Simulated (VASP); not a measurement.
Output of a VASP run:

File OSZICAR:
```
       N       E                     dE             d eps       ncg     rms          rms(c)
DAV:   1    -0.339247462460E+02   -0.33925E+02   -0.17183E-06   522   0.109E-02    0.128E-03
DAV:   2    -0.339247462131E+02    0.32933E-07   -0.20043E-07   493   0.586E-03    0.468E-04
DAV:   3    -0.339247462156E+02   -0.25475E-08   -0.14874E-07   501   0.334E-03    0.352E-04
DAV:   4    -0.339247462159E+02   -0.27740E-09   -0.25240E-08   490   0.196E-03
   1 F= -.33924746E+02 E0= -.33924746E+02  d E =-.619636E-16
```

OUTCAR:
```
------------------------ aborting loop because EDIFF is reached ----------------------------------------
  FORCE on cell =-STRESS in cart. coord.  units (eV):
  Direction    XX          YY          ZZ          XY          YZ          ZX
  --------------------------------------------------------------------------------------
  Total       -2.3073013     -2.3073013     -1.2409253      0.0000000      0.0000000      0.0000000
  in kB      -13.6374796    -13.6374796     -7.3345831      0.0000000      0.0000000      0.0000000
  external PRESSURE =     -11.5365141 kB  Pullay stress =       0.0000000 kB
  volume of cell :      271.07
      direct lattice vectors                 reciprocal lattice vectors
     3.319596571  0.000000000  0.000000000     0.301241425  0.000000000  0.000000000
     0.000000000  3.319596571  0.000000000     0.000000000  0.301241425  0.000000000
     0.000000000  0.000000000 24.598587136     0.000000000  0.000000000  0.040652741
 POSITION                                       TOTAL-FORCE (eV/Angst)
 -----------------------------------------------------------------------------------
      0.00000      1.65980      8.78946        -0.000000     -0.000000      0.004771
      1.65980      0.00000     11.12524         0.000000     -0.000000     -0.019808
      0.00000      1.65980     13.47335         0.000000     -0.000000      0.019808
      1.65980      0.00000     15.80912         0.000000     -0.000000     -0.004771
      0.00000      1.65980     11.12376         0.000000     -0.000000      0.014531
      1.65980      0.00000      8.76814         0.000000     -0.000000      0.000092
      0.00000      1.65980     15.83045         0.000000      0.000000     -0.000092
      1.65980      0.00000     13.47482         0.000000     -0.000000     -0.014531
 -----------------------------------------------------------------------------------
    total drift:                                0.000000      0.000000      0.000000
  FREE ENERGIE OF THE ION-ELECTRON SYSTEM (eV)
  ---------------------------------------------------
  free  energy   TOTEN  =       -33.9247462159 eV

  energy  without entropy=      -33.9247462159  energy(sigma->0) =      -33.92474622

 total charge

# of ion       s       p       d       tot
------------------------------------------
    1        0.043   5.984   0.000   6.027
    2        0.047   5.990   0.000   6.037
    3        0.047   5.990   0.000   6.037
    4        0.043   5.984   0.000   6.027
    5        1.742   4.379   0.000   6.121
    6        1.742   4.365   0.000   6.107
    7        1.742   4.365   0.000   6.107
    8        1.742   4.379   0.000   6.121
--------------------------------------------------
tot          7.147  41.437   0.000  48.584
```
(Selected blocks of OUTCAR.)

File POSCAR:
```
NaF(100) slab
1
    3.3195965713     0.0000000000     0.0000000000
    0.0000000000     3.3195965713     0.0000000000
    0.0000000000     0.0000000000    24.5985871359
Na F
4 4
Direct
  0.0000000000   0.5000000000   0.3573157476
  0.5000000000   0.0000000000   0.4522713610
  0.0000000000   0.5000000000   0.5477286390
  0.5000000000   0.0000000000   0.6426842524
  0.0000000000   0.5000000000   0.4522114359
  0.5000000000   0.0000000000   0.3564489701
  0.0000000000   0.5000000000   0.6435510299
  0.5000000000   0.0000000000   0.5477885641
```

Question: Reconstruct the remaining input files.

Answer: Several could match; the one computed here: the input of the run itself, PBE GGA, plane waves, VASP's PBE PAW potentials (set 64).

INCAR:
```
SYSTEM=NaF(100) slab
PREC=Normal; ENCUT=450; LREAL=.FALSE.
LASPH=.TRUE.
EDIFF=1E-6; NELM=100; NELMIN=4
ALGO=Normal
ISMEAR=0; SIGMA=0.05
GGA=PE
LWAVE=.FALSE.; LCHARG=.FALSE.; LORBIT=11
LVHAR=.TRUE.
DIPOL=0.5 0.5 0.5
LDIPOL=.TRUE.; IDIPOL=3
```

KPOINTS:
```
Automatic mesh
0
Gamma
6 6 1
0 0 0
```

POTCAR, in this order: Na_pv F (PBE.64 set). Program: vasp_std. Read from the step before: WAVECAR.

At this cut-off the stress carries a Pulay error, which pulls relaxed volumes low.

The cell is a thin slab with vacuum, built from NaF (rock salt): (100) face.
